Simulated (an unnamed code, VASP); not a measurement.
## ZrB2 (ZrB2 strained to the junction's net) in two plane-wave programs

Aim: how closely do two programs agree when they are given the same cell, functional and k mesh? The structure shown is the end of the unnamed-code relaxation below.

Program: the unnamed code. Level of theory: plane waves, with VASP 6.6.1 beside it; PBE. Results are calculated unless marked as measured.

## Step 1: Starting point

It takes space group P6/mmm (No. 191, hexagonal). Conventional cell: a = 3.090 Å, b = 3.090 Å, c = 3.594 Å, α = 90.00°, β = 90.00°, γ = 120.00°. Nearest to Zr lie 12 B at 2.53 Å. Nearest to B lie 3 B at 1.78 Å and 6 Zr at 2.53 Å. Farther neighbours are not listed.

## Step 2: unnamed code: relaxation, PBE

The unnamed code runs on its default PAW (the set named soft_2) files.

This run makes the geometry at which the two programs are then compared.

Input file input.yaml:

```yaml
crystal:
  lattice:
    - [3.09, 0.0, 0.0]
    - [-1.545, 2.6760184977, 0.0]
    - [0.0, 0.0, 3.6203301887]
  atoms:
    - { symbol: Zr, position: [0.0, 0.0, 0.0] }
    - { symbol: B, position: [0.3333333333, 0.6666666667, 0.5] }
    - { symbol: B, position: [0.6666666667, 0.3333333333, 0.5] }
kpoints:
  mp_grid: { grid: [12, 12, 9] }
scf:
  occupations: { method: fermi_dirac, width: 0.1 }
  max_iter: 150
hamiltonian:
  xc: pbe
relax:
  f_tol: 0.01
  max_steps: 40
  cell: { fix: [a, b, angles] }
```

Command:

```bash
$ dft run input.yaml --threads 4 --pin off --max-ram 10240MiB --backend cpu --events-out ev --progress --plain --runs-dir out
```

Numbers of over 12 decimals in the logs are rounded to 6 here.

Output:

```text
Engine: dft, aarch64-unknown-linux-gnu
Pseudopotentials: kind: paw
Pseudopotential: Zr, paw, valence charge 12, recommended cutoff 420 eV (normal), Zr.paw
Pseudopotential: B, paw, valence charge 3, recommended cutoff 420 eV (normal), B.paw
Functional definition: PBE
  parameter kappa = 0.804
  parameter beta = 0.066725
  exchange = pbe_x(kappa = kappa, mu = beta*pi^2/3)
  correlation = pbe_c(beta = beta)
Crystal: 3 atoms, lattice volume = 29.936 Å³
Basis set: ecut = 420 eV, 565 PW (Γ), exchange–correlation on 48×48×50 points (8 copies of the dense FFT grid, shifted against one another)
Bands: 13, of which v1, the nominal top of the filled ones, is band 9 counted from 1 (8 counted from 0)
Symmetry: 24 space group operations
Space group: P6/mmm (ITA 191), of the structure as read, at distance tolerance 3.1e-5 Å
k-points: 95 of 1296
Non-local potential: Zr, projectors of the file, l = 0: 3, l = 1: 2, l = 2: 2, l = 3: 2
Non-local potential: B, projectors of the file, l = 0: 2, l = 1: 2, l = 2: 1
PAW form: soft (Blöchl's): semilocal exchange-correlation on the pseudo side does not see the compensation charge
PAW one-centre angular grid: Zr, 590 points (default); XC on 64 Gauss nodes
PAW one-centre angular grid: B, 110 points (default); XC on 64 Gauss nodes
Initial density: superposition of atomic densities (neutral atoms: chi_scale 0, normalization atom), corrected by the library's trained network
Initial wavefunctions: pseudopotential atomic-orbital guess
Functional: x = pbe(κ = 0.804, μ = 0.219515), c = pbe(β = 0.066725)
SCF iter   1: F=—  HF=-4498.652664 eV  |F-HF|=—  |Δ(HF+E_count)|=         —  Δρ=1.20e-3  dr2=1.97e-4  ethr=1.77e-3  ⟨swp⟩=4.9  Hψ=6033  notcnv=0
preconditioner: auto → none  [insulator: Δε(μ)=0.375 eV  Ē_g=17.016 eV  σ=0.100 eV  W_gap=0.52  n_scr=8 (ndim 8)  ℏωp=27.1 eV  f_vac=0.000  D(μ)=0.25/eV (n_scr^D=0)  ε∞_Penn≈3.5]
SCF iter   2: F=—  HF=-4498.652638 eV  |F-HF|=—  |Δ(HF+E_count)|=   2.63e-5  Δρ=5.46e-4  dr2=4.35e-5  ethr=1.09e-6  ⟨swp⟩=2.1  Hψ=2790  notcnv=0
SCF iter   3: F=—  HF=-4498.652665 eV  |F-HF|=—  |Δ(HF+E_count)|=   2.72e-5  Δρ=1.24e-4  dr2=2.16e-6  ethr=2.42e-7  ⟨swp⟩=2.6  Hψ=2128  notcnv=0
SCF iter   4: F=—  HF=-4498.652666 eV  |F-HF|=—  |Δ(HF+E_count)|=   8.03e-7  Δρ=4.24e-5  dr2=1.92e-7  ethr=1.20e-8  ⟨swp⟩=2.9  Hψ=2110  notcnv=0
iter 5 did not close the SCF: its close was put off for the readings that it lacked (scf_convergence_deferred on its scf_iter line)
SCF iter   5: F=-4498.652666 eV  HF=-4498.652666 eV  |F-HF|=2.32e-9  |Δ(HF+E_count)|=   2.02e-7  Δρ=3.56e-6  dr2=3.46e-9  ethr=1.07e-9  ⟨swp⟩=2.0  Hψ=2087  notcnv=0
SCF iter   6: F=-4498.652666 eV  HF=-4498.652666 eV  |F-HF|=5.46e-11  |Δ(HF+E_count)|=  7.90e-10  Δρ=6.06e-7  dr2=7.63e-11  ethr=1.92e-11  ⟨swp⟩=1.7  Hψ=3746  notcnv=0
SCF 1 converged in 6 iterations: F = -4498.652666 eV  dr2 = 7.63e-11
  greatest PAW one-centre occupation: 0.996 electrons in one spin orbital (limit 2), on the Zr atom at site 0 (counted from 0), in its partial waves of l = 0
relax step   1: F+E_penalty+E_count = -4498.65266603 eV  Δ(F+E_penalty+E_count) = +0.000e0 eV  max|allowed force component| = 1.789e-16 eV/Å  Δτ_max = 0.0000 Å  P = +8.497 GPa  Ω = 29.936 Å³  fix = [a, b, alpha, beta, gamma]  reactions: a +14.407, b +14.407 GPa  (6 SCF iters, dr2 threshold 1.00e-7 eV, accepted)
[...]
relax step   2: F+E_penalty+E_count = -4498.65402818 eV  Δ(F+E_penalty+E_count) = -1.362e-3 eV  max|allowed force component| = 1.295e-16 eV/Å  Δτ_max = 0.0000 Å  P = +11.791 GPa  Ω = 29.548 Å³  energy of the carried Pulay correction = +5.218e-4 eV  fix = [a, b, alpha, beta, gamma]  reactions: a +16.330, b +16.330 GPa  (6 SCF iters, dr2 threshold 3.00e-7 eV, accepted)
[...]
relax step   3: F+E_penalty+E_count = -4498.65522462 eV  Δ(F+E_penalty+E_count) = -1.196e-3 eV  max|allowed force component| = 1.974e-16 eV/Å  Δτ_max = 0.0000 Å  P = +10.278 GPa  Ω = 29.723 Å³  energy of the carried Pulay correction = +2.865e-4 eV  fix = [a, b, alpha, beta, gamma]  reactions: a +15.448, b +15.448 GPa  (6 SCF iters, dr2 threshold 3.00e-7 eV, accepted)
[...]
relax step   4: F+E_penalty+E_count = -4498.65523064 eV  Δ(F+E_penalty+E_count) = -6.020e-6 eV  max|allowed force component| = 1.665e-16 eV/Å  Δτ_max = 0.0000 Å  P = +10.311 GPa  Ω = 29.719 Å³  energy of the carried Pulay correction = +2.917e-4 eV  fix = [a, b, alpha, beta, gamma]  reactions: a +15.467, b +15.467 GPa  (6 SCF iters, dr2 threshold 9.63e-9 eV, accepted)
[...]
relax step   5: F+E_penalty+E_count = -4498.65492725 eV  Δ(F+E_penalty+E_count) = +3.034e-4 eV  max|allowed force component| = 1.480e-16 eV/Å  Δτ_max = 0.0000 Å  P = +10.300 GPa  Ω = 29.719 Å³  fix = [a, b, alpha, beta, gamma]  reactions: a +15.461, b +15.461 GPa  stress off target by 2.19e-2 GPa on what of the cell is left free  SCF on the basis re-selected at this cell (its energy is not comparable with the rows above)  (8 SCF iters)
basis re-selected at this cell: Δ(F+E_penalty+E_count) = +3.034e-4 eV, ΔP = -0.011 GPa vs the last step (what re-selecting the basis moved, of the pressure what is left beyond the Pulay correction that the steps carried, after the strain that the cell walked since its last selection, with what the two solves' SCF thresholds leave and, on support functions, any second-order correction that the steps lacked; it is no m [...]
SCF converged after 8 iterations
Free energy (F): -4498.654927 eV
Harris-Foulkes:  -4498.654927 eV  (|F-HF|=9.09e-13)
Internal energy: -4498.646936 eV  (E = F + TS)
E sigma→0 (E₀):  -4498.650932 eV
Entropy (-TS):   -0.007991 eV (-2.664 meV/atom)
Fermi energy:    16.367792 eV
--- Per-component energies (eV) ---
  E_band       = -15.349483
  E_kinetic    = 438.763258
  E_local      = -540.577152  (includes V_loc(G=0)·N_el)
  E_nonlocal   = 101.005849
  E_hartree    = 171.889536
  E_xc         = -230.069697
  E_vxc        = -272.812427  (∫ρ·V_xc dr)
  E_paw        = -3111.107908  (= ΣΔE_a)
  E_vpaw       = -85.508098  (= ΣTr[D̂ρ^β])
  E_aug_tail   = 0.000018  (compensation charges beyond the density's cutoff)
  E_ewald      = -1328.550839
  E_smearing   = -0.007991  (= −TS)
  E_closure    = 0.000000  (closes the sum)
  Σ components = -4498.654927   (vs F -4498.654927, Δ=0.00e0)
--- Forces (eV/Å), atoms counted from 1 ---
  atom   1  Zr    -0.00000000     0.00000000     0.00000000
  atom   2  B      0.00000000    -0.00000000     0.00000000
  atom   3  B      0.00000000     0.00000000     0.00000000
  max |Σ_I F_I| component: 3.70e-17 eV/Å
--- Stress (GPa, compression-positive) ---
       15.461182      -0.000000       0.000000
       -0.000000      15.461182       0.000000
        0.000000       0.000000      -0.021919
  P = ⅓ Tr σ = 10.3001 GPa (103.001 kbar)
--- Relaxed structure (4 steps of the walk, 4 accepted, 1 SCFs on fresh bases) ---
  F+E_penalty+E_count = -4498.65492725 eV   max|allowed force component| = 1.480e-16 eV/Å   (the final SCF, on the basis selected at the relaxed cell)
  cell:  # Å, volume = 29.7187 Å³
    - [3.090000, 0, 0.0]
    - [-1.545000, 2.676018, 0.0]
    - [0.0, 0.0, 3.594039]
  atoms:
    - { symbol: Zr, position: [0, 0, 0.0] }
    - { symbol: B, position: [0.333333, 0.666667, 0.5] }
    - { symbol: B, position: [0.666667, 0.333333, 0.5] }
```

The job ended after 3.3 s (4 threads of Arm Neoverse V1, shared host; peak memory 0.36 GiB).

The column dr2 measures how far the density is from self-consistency, as an energy; F and HF (Harris–Foulkes) agree once it is small.

## Step 3: VASP: single point, PBE

The same cell, functional, mesh and smearing now go to VASP, with its own data sets.

Lines of VASP's logs that name or quote its potential files are left out.

Input file INCAR:

```
SYSTEM = ZrB2
PREC = Accurate
ENCUT = 500
EDIFF = 1E-06
NELM = 120
ISMEAR = -1
SIGMA = 0.1
LREAL = .FALSE.
ALGO = Normal
GGA = PE
NBANDS = 15
LASPH = .TRUE.
LORBIT = 11
LWAVE = .FALSE.
LCHARG = .FALSE.
ISIF = 2
GGA_COMPAT = .FALSE.
```

Input file POSCAR:

```
ZrB2
1.0
    3.0900000000      0.0000000000      0.0000000000
   -1.5450000000      2.6760184977      0.0000000000
    0.0000000000      0.0000000000      3.5940392986
Zr B
1 2
Direct
    0.0000000000      0.0000000000      0.0000000000
    0.3333333333      0.6666666667      0.5000000000
    0.6666666667      0.3333333333      0.5000000000
```

Input file KPOINTS:

```
Automatic mesh
0
Gamma
12 12 9
0 0 0
```

PAW data sets: Zr_sv and B (PBE family, release 64).

Command:

```bash
$ mpirun -np 1 vasp_std
```

Output:

```text
[banner, memory and clock lines left out]
running    1 mpi-ranks, on    1 nodes
 distrk:  each k-point on    1 cores,    1 groups
 distr:  one band on    1 cores,    1 groups

 POSCAR found type information on POSCAR ZrB
 POSCAR found :  2 types and       3 ions
 LDA part: xc-table for (Slater+PW92), standard interpolation
 POSCAR, INCAR and KPOINTS ok, starting setup
 FFT: planning ... GRIDC
 FFT: planning ... GRID_SOFT
 FFT: planning ... GRID
 WAVECAR not read
 entering main loop
       N       E                     dE             d eps       ncg     rms          rms(c)
DAV:   1     0.102789464506E+03    0.10279E+03   -0.97063E+03  2874   0.117E+03
DAV:   2    -0.235563561660E+02   -0.12635E+03   -0.12141E+03  3557   0.301E+02
DAV:   3    -0.277676154609E+02   -0.42113E+01   -0.41885E+01  4669   0.480E+01
DAV:   4    -0.278314012706E+02   -0.63786E-01   -0.63766E-01  3224   0.550E+00
DAV:   5    -0.278333467700E+02   -0.19455E-02   -0.19455E-02  4514   0.631E-01    0.225E+01
DAV:   6    -0.249452717775E+02    0.28881E+01   -0.68988E+00  3507   0.181E+01    0.917E+00
DAV:   7    -0.249111429736E+02    0.34129E-01   -0.72748E-01  4083   0.543E+00    0.348E+00
DAV:   8    -0.249148170636E+02   -0.36741E-02   -0.10728E-01  3483   0.277E+00    0.505E-01
DAV:   9    -0.249105406764E+02    0.42764E-02   -0.23544E-02  3636   0.117E+00    0.218E-01
DAV:  10    -0.249101410785E+02    0.39960E-03   -0.18648E-03  3386   0.412E-01    0.378E-02
DAV:  11    -0.249101532417E+02   -0.12163E-04   -0.73234E-05  3790   0.839E-02    0.115E-02
DAV:  12    -0.249101512201E+02    0.20216E-05   -0.29712E-06  3387   0.132E-02    0.539E-03
DAV:  13    -0.249101513447E+02   -0.12460E-06   -0.28107E-07  1684   0.525E-03
   1 F= -.24910151E+02 E0= -.24906157E+02  d E =-.798850E-02
```

Parts of OUTCAR (step 3):

```text
ion  position               nearest neighbor table
   1  0.000  0.000  0.000-   2 2.53   3 2.53   2 2.53   3 2.53   3 2.53   3 2.53   2 2.53   2 2.53
                             3 2.53   3 2.53   2 2.53   2 2.53
   2  0.333  0.667  0.500-   3 1.78   3 1.78   3 1.78   1 2.53   1 2.53   1 2.53   1 2.53   1 2.53
                             1 2.53
   3  0.667  0.333  0.500-   2 1.78   2 1.78   2 1.78   1 2.53   1 2.53   1 2.53   1 2.53   1 2.53
                             1 2.53

  LATTYP: Found a hexagonal cell.
 ALAT       =     3.0900000000
 C/A-ratio  =     1.1631195141

 Subroutine GETGRP returns: Found 24 space group operations
 (whereof 24 operations were pure point group operations)

The static configuration has the point symmetry D_6h.

 Found     95 irreducible k-points:

   k-points           NKPTS =     95   k-points in BZ     NKDIM =     95   number of bands    NBANDS=     15

   dimension x,y,z NGX =    24 NGY =   24 NGZ =   28
   dimension x,y,z NGXF=    48 NGYF=   48 NGZF=   56

   ENCUT  =  500.0 eV  36.75 Ry    6.06 a.u.   5.63  5.63  6.55*2*pi/ulx,y,z

   NELECT =      18.0000    total number of electrons

 k-points in reciprocal lattice and weights: Automatic mesh
   0.00000000  0.00000000  0.00000000       0.001
   0.08333333 -0.00000000  0.00000000       0.005
   0.16666667 -0.00000000  0.00000000       0.005
   0.25000000  0.00000000  0.00000000       0.005
   0.33333333  0.00000000  0.00000000       0.005
   0.41666667 -0.00000000  0.00000000       0.005
   0.50000000  0.00000000  0.00000000       0.002
   0.08333333  0.08333333  0.00000000       0.005
   0.16666667  0.08333333  0.00000000       0.009
[...]
0.33333333  0.25000000  0.44444444       0.019
   0.33333333  0.33333333  0.44444444       0.003

 average (electrostatic) potential at core
       1 -72.3706       2 -21.4428       3 -21.4428

 E-fermi :  10.9148

 k-point     1 :       0.0000    0.0000    0.0000
  band No.  band energies     occupation
    ...
      5      -2.0410      2.00000
      6       8.1123      2.00000
      7       8.2419      2.00000
      8       8.5092      2.00000
      9       8.5092      2.00000
     10      14.4958      0.00000
     11      14.4958      0.00000
     12      14.9012      0.00000
     13      14.9012      0.00000
     14      16.5034      0.00000
    ...

 k-point     2 :       0.0833   -0.0000    0.0000
  band No.  band energies     occupation
    ...
      5      -1.8964      2.00000
      6       8.0831      2.00000
      7       8.0889      2.00000
      8       8.2765      2.00000
      9       8.5060      2.00000
     10      14.2159      0.00000
     11      14.3963      0.00000
     12      14.5233      0.00000
     13      14.6995      0.00000
     14      16.8993      0.00000
    ...

 k-point     3 :       0.1667   -0.0000    0.0000
  band No.  band energies     occupation
    ...
      5      -1.4803      2.00000
      6       7.0765      2.00000
      7       7.7210      2.00000
      8       8.4569      2.00000
      9       8.6489      2.00000
     10      13.2707      0.00000
     11      14.1400      0.00000
     12      14.2633      0.00000
     13      14.9741      0.00000
     14      17.2757      0.00000
    ...

  Total        2.8997084      2.8997084      0.0400931      0.0000000      0.0000000      0.0000000
  in kB      156.3271813    156.3271813      2.1614714      0.0000000      0.0000000      0.0000000
  external PRESSURE =     104.9386114 kB  Pullay stress =       0.0000000 kB

  energy-cutoff  :      500.00
  volume of cell :       29.72
      direct lattice vectors                 reciprocal lattice vectors
     3.090000000  0.000000000  0.000000000     0.323624595  0.186844747  0.000000000
    -1.545000000  2.676018498  0.000000000     0.000000000  0.373689495  0.000000000
     0.000000000  0.000000000  3.594039299     0.000000000  0.000000000  0.278238471

 POSITION                                       TOTAL-FORCE (eV/Angst)
 -----------------------------------------------------------------------------------
      0.00000      0.00000      0.00000         0.000000     -0.000000      0.000000
     -0.00000      1.78401      1.79702         0.000000      0.000000      0.000000
      1.54500      0.89201      1.79702        -0.000000     -0.000000      0.000000
 -----------------------------------------------------------------------------------
    total drift:                               -0.000000      0.000000      0.000000

  FREE ENERGIE OF THE ION-ELECTRON SYSTEM (eV)
  ---------------------------------------------------
  free  energy   TOTEN  =       -24.9101513447 eV

  energy  without entropy=      -24.9021628471  energy(sigma->0) =      -24.90615710

 total charge
# of ion       s       p       d       tot
------------------------------------------
    1        2.177   6.034   1.807  10.019
    2        0.679   1.290   0.000   1.968
    3        0.679   1.290   0.000   1.968
--------------------------------------------------
tot          3.534   8.614   1.807  13.956

[... 3 further parts left out ...]
```

The run ends at a pressure of 10.49 GPa.

## Step 4: Differences

Known differences besides the potentials themselves: the cutoff is 420 eV in the unnamed code and 500 eV in VASP; the unnamed code's pressure holds a Pulay correction, VASP's none. Total energies have different zeros and are not compared.

The two programs side by side:

| quantity | unnamed code | VASP | difference |
| --- | --- | --- | --- |
| pressure (GPa) | 10.30 | 10.49 | -0.19 |

## Step 5: What came out

- difference in pressure (single point, PBE): -0.19 GPa

What this shows: The difference in pressure is -0.19 GPa (single point, PBE), within the 1 GPa picked in this series as the mark of a large difference. Such differences can come from data sets, numerical settings and the points named under the comparisons, not from the functional's error against experiment.

[Lines on the potential files, build, host, timing and source positions are cut from VASP's logs without a mark.]

[Logs are printed without paths, hosts, clocks, repeated set-up lines and the standing remarks that a program may print on its own settings, such as how far it seeks lower states.]

[Hosts, paths, dates, database ids (printed as entryN), source tags and the programs' standing remarks are cut or masked in the printed files.]

[VASP runs that did not converge can be left out without a line of their own.]
